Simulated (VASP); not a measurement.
These are PBE GGA, VASP's PBE PAW potentials (set 64) (plane waves; VASP) values and carry that method's errors.

A VASP calculation is set up with these files.

File POSCAR:
```
CdS
5.9367320
  0.0000000000   0.5000000207   0.5000000207
  0.5000000207   0.0000000000   0.5000000207
  0.5000000207   0.5000000207   0.0000000000
Cd S
1 1
Direct
  0.0000000000   0.0000000000   0.0000000000
  0.2500000000   0.2500000000   0.2500000000
```

**INCAR**
```
SYSTEM = CdS
PREC = Accurate; ENCUT = 520; LREAL = .FALSE.
LASPH = .TRUE.
EDIFF = 1E-6; NELM = 100; ALGO = Normal
LMAXMIX = 4
ISMEAR = 0; SIGMA = 0.05
GGA = PE
LWAVE = .TRUE.; LCHARG = .FALSE.
```

### KPOINTS
```
Automatic mesh
0
Gamma
6 6 6
0 0 0
```

POTCAR, in this order: Cd S (PBE.64 set). Program: vasp_std.

Output of the run:

### OUTCAR
```
 ion  position               nearest neighbor table
   1  0.000  0.000  0.000-   2 2.57   2 2.57   2 2.57   2 2.57
   2  0.250  0.250  0.250-   1 2.57   1 2.57   1 2.57   1 2.57
  LATTYP: Found a face centered cubic cell.
 ALAT       =     5.9367322458
 Subroutine PRICEL returns:
 Original cell was already a primitive cell.
 Subroutine GETGRP returns: Found 24 space group operations
The static configuration has the point symmetry T_d .
The dynamic configuration has the point symmetry T_d .
 Subroutine INISYM returns: Found 24 space group operations
 Subroutine IBZKPT returns following result:
 Found     16 irreducible k-points:

 Following reciprocal coordinates:
            Coordinates               Weight
  0.000000  0.000000  0.000000      1.000000
  0.166667  0.000000  0.000000      8.000000
  0.333333  0.000000  0.000000      8.000000
  0.500000  0.000000  0.000000      4.000000
  0.166667  0.166667  0.000000      6.000000
  0.333333  0.166667  0.000000     24.000000
  0.500000  0.166667  0.000000     24.000000
 -0.333333  0.166667  0.000000     24.000000
 -0.166667  0.166667  0.000000     12.000000
  0.333333  0.333333  0.000000      6.000000
  0.500000  0.333333  0.000000     24.000000
 -0.333333  0.333333  0.000000     12.000000
  0.500000  0.500000  0.000000      3.000000
  0.500000  0.333333  0.166667     24.000000
 -0.333333  0.333333  0.166667     24.000000
 -0.333333  0.500000  0.166667     12.000000
   k-points           NKPTS =     16   k-points in BZ     NKDIM =     16   number of bands    NBANDS=     13
   number of dos      NEDOS =    301   number of ions     NIONS =      2
   total plane-waves  NPLWV =  32768
   dimension x,y,z NGX =    32 NGY =   32 NGZ =   32
   dimension x,y,z NGXF=    64 NGYF=   64 NGZF=   64
   ions per type =               1   1
   PREC   = accura    normal or accurate (medium, high low for compatibility)
   ISTART =      0    job   : 0-new  1-cont  2-samecut
   ICHARG =      2    charge: 1-file 2-atom 10-const
   ISPIN  =      1    spin polarized calculation?
   LNONCOLLINEAR =      F non collinear calculations
   LSORBIT =      F    spin-orbit coupling
   INIWAV =      1    electr: 0-lowe 1-rand  2-diag
   ENCUT  =  520.0 eV  38.22 Ry    6.18 a.u.   7.81  7.81  7.81*2*pi/ulx,y,z
   NELM   =    100;   NELMIN=  2; NELMDL= -5     # of ELM steps
   EDIFF  = 0.1E-05   stopping-criterion for ELM
   LREAL  =      F    real-space projection
   NLSPLINE    = F    spline interpolate recip. space projectors
   LMAXMIX     =    4 max onsite mixed and CHGCAR
   VOSKOWN=      0    Vosko Wilk Nusair interpolation
   EDIFFG = 0.1E-04   stopping-criterion for IOM
   NSW    =      0    number of steps for IOM
   NBLOCK =      1;   KBLOCK =      1    inner block; outer block
   IBRION =     -1    ionic relax: 0-MD 1-quasi-New 2-CG
   NFREE  =      0    steps in history (QN), initial steepest desc. (CG)
   ISIF   =      2    stress and relaxation
   ISYM   =      2    0-nonsym 1-usesym 2-fastsym
   TEIN   =    0.0    initial temperature
   TEBEG  =    0.0;   TEEND  =   0.0 temperature during run
   SMASS  =  -3.00    Nose mass-parameter (am)
   PSTRESS=    0.0 pullay stress
   NELECT =      18.0000    total number of electrons
   EFERMI =   0.00;   METHOD = LEGACY
   ISMEAR =     0;   SIGMA  =   0.05  broadening in eV -4-tet -1-fermi 0-gaus
   IALGO  =     38    algorithm
   LDIAG  =      T    sub-space diagonalisation (order eigenvalues)
   IMIX   =      4    mixing-type and parameters
     AMIX     =   0.40;   BMIX     =  1.00
     AMIX_MAG =   1.60;   BMIX_MAG =  1.00
     AMIN     =   0.10
   GGA     = PE    functional components
   VOSKOWN =     0    Vosko Wilk Nusair interpolation
   LHFCALC =     F    Hartree Fock is set to
...
```

OSZICAR:
```
       N       E                     dE             d eps       ncg     rms          rms(c)
DAV:   1     0.113037601455E+03    0.11304E+03   -0.90500E+03   416   0.125E+03
DAV:   2    -0.160277356255E+01   -0.11464E+03   -0.10956E+03   466   0.296E+02
DAV:   3    -0.666327343243E+01   -0.50605E+01   -0.50464E+01   491   0.654E+01
DAV:   4    -0.670035423276E+01   -0.37081E-01   -0.37072E-01   461   0.561E+00
DAV:   5    -0.670093710722E+01   -0.58287E-03   -0.58287E-03   501   0.684E-01    0.750E+00
DAV:   6    -0.616235324736E+01    0.53858E+00   -0.10761E+00   570   0.138E+01    0.601E+00
DAV:   7    -0.614511533687E+01    0.17238E-01   -0.20364E-01   421   0.360E+00    0.306E+00
DAV:   8    -0.614531147600E+01   -0.19614E-03   -0.19224E-02   456   0.207E+00    0.273E-01
DAV:   9    -0.614512591354E+01    0.18556E-03   -0.26456E-03   471   0.830E-01    0.718E-02
DAV:  10    -0.614529941714E+01   -0.17350E-03   -0.30487E-04   436   0.174E-01    0.829E-02
DAV:  11    -0.614538859419E+01   -0.89177E-04   -0.13629E-04   434   0.125E-01    0.165E-02
DAV:  12    -0.614537646963E+01    0.12125E-04   -0.46492E-05   527   0.978E-02    0.828E-03
DAV:  13    -0.614537777100E+01   -0.13014E-05   -0.50715E-06   426   0.162E-02    0.648E-03
DAV:  14    -0.614537763764E+01    0.13335E-06   -0.13299E-07   268   0.286E-03
   1 F= -.61453776E+01 E0= -.61453776E+01  d E =-.168004E-16
```

OUTCAR:
```
------------------------ aborting loop because EDIFF is reached ----------------------------------------
  FORCE on cell =-STRESS in cart. coord.  units (eV):
  Direction    XX          YY          ZZ          XY          YZ          ZX
  --------------------------------------------------------------------------------------
  Total        0.0077874      0.0077874      0.0077874     -0.0000000     -0.0000000      0.0000000
  in kB        0.2385166      0.2385166      0.2385166     -0.0000000     -0.0000000      0.0000000
  external PRESSURE =       0.2385166 kB  Pullay stress =       0.0000000 kB
  volume of cell :       52.31
      direct lattice vectors                 reciprocal lattice vectors
     0.000000000  2.968366123  2.968366123    -0.168442833  0.168442833  0.168442833
     2.968366123  0.000000000  2.968366123     0.168442833 -0.168442833  0.168442833
     2.968366123  2.968366123  0.000000000     0.168442833  0.168442833 -0.168442833
  FREE ENERGIE OF THE ION-ELECTRON SYSTEM (eV)
  ---------------------------------------------------
  free  energy   TOTEN  =        -6.1453776376 eV

  energy  without entropy=       -6.1453776376  energy(sigma->0) =       -6.14537764
```
(Selected blocks of OUTCAR.)

**OUTCAR**
```
 val. band max:        0.8787313596   @ k =   0.0000   0.0000   0.0000

 cond. band min:       1.9094694119   @ k =   0.0000   0.0000   0.0000


 Fermi energy:         1.1561315376

 k-point     1 :       0.0000    0.0000    0.0000
  band No.  band energies     occupation
      1     -11.1807      2.00000
      2      -6.6764      2.00000
      3      -6.6763      2.00000
      4      -6.6763      2.00000
      5      -6.2657      2.00000
      6      -6.2657      2.00000
      7       0.8787      2.00000
      8       0.8787      2.00000
      9       0.8787      2.00000
     10       1.9095      0.00000
     11       7.4276      0.00000
     12       7.4276      0.00000
     13       7.4276      0.00000

 k-point     2 :       0.1667    0.0000    0.0000
  band No.  band energies     occupation
      1     -11.0864      2.00000
      2      -6.6437      2.00000
      3      -6.6437      2.00000
      4      -6.5817      2.00000
      5      -6.2661      2.00000
      6      -6.2661      2.00000
      7      -0.5740      2.00000
      8       0.6939      2.00000
      9       0.6939      2.00000
     10       3.0675      0.00000
     11       7.0645      0.00000
     12       7.7244      0.00000
     13       7.7244      0.00000

 k-point     3 :       0.3333    0.0000    0.0000
  band No.  band energies     occupation
      1     -10.8972      2.00000
      2      -6.5904      2.00000
      3      -6.5904      2.00000
      4      -6.2511      2.00000
      5      -6.2511      2.00000
      6      -6.2494      2.00000
      7      -2.3313      2.00000
      8       0.3568      2.00000
      9       0.3568      2.00000
     10       3.7553      0.00000
     11       7.5050      0.00000
     12       7.9465      0.00000
     13       7.9465      0.00000

 k-point     4 :       0.5000    0.0000    0.0000
  band No.  band energies     occupation
      1     -10.8032      2.00000
      2      -6.5720      2.00000
      3      -6.5720      2.00000
...
```

The compound is CdS in the zinc blende structure, a metastable form; wurtzite is the usual one. It was relaxed first, which changed the volume by +6 %.
